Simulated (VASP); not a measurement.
A convergence study with VASP on ZnS (zinc blende): one setting is varied, all else stays as given below, so the limit is that of these other settings. Each run relaxes cell and ions from the cell shown.

```xyz
2
Lattice="0.0000 2.7050 2.7050 2.7050 0.0000 2.7050 2.7050 2.7050 0.0000" Properties=species:S:1:pos:R:3 pbc="T T T"
Zn     0.0000     0.0000     0.0000
S      1.3525     1.3525     1.3525
```

The numbers are results of PBEsol GGA, VASP's PBE PAW potentials (set 64) (plane waves; VASP), not measurements. The tightest run used: 550 eV cut-off, 12×12×12 Γ-centred mesh, Gaussian smearing of 0.050 eV, potentials Zn S.

The gap is direct at Γ, which all these Γ-centred meshes hold, so it changes through the relaxed volume and the charge density, not through a missed band edge.

```
setting     relaxed volume (Å³/atom)  E (eV/atom)  gap on the mesh (eV)  irreducible k-points
----------  ------------------------  -----------  --------------------  --------------------
2×2×2 mesh                    20.842      -3.1499                 1.600                     3
3×3×3 mesh                    19.604      -3.6758                 1.967                     4
4×4×4 mesh                    19.344      -3.7683                 2.051                     8
```

Problem. These are the cheaper rows. Estimate the results at 12×12×12 mesh, and how far the last row shown lies from them.

Solution. 
```tsv
quantity	tightest run	last row shown is off by
relaxed volume (Å³/atom)	19.259	0.085
E (eV/atom)	-3.7947	0.0263
gap on the mesh (eV)	2.082	-0.031
```

The compound is ZnS in the zinc blende structure.
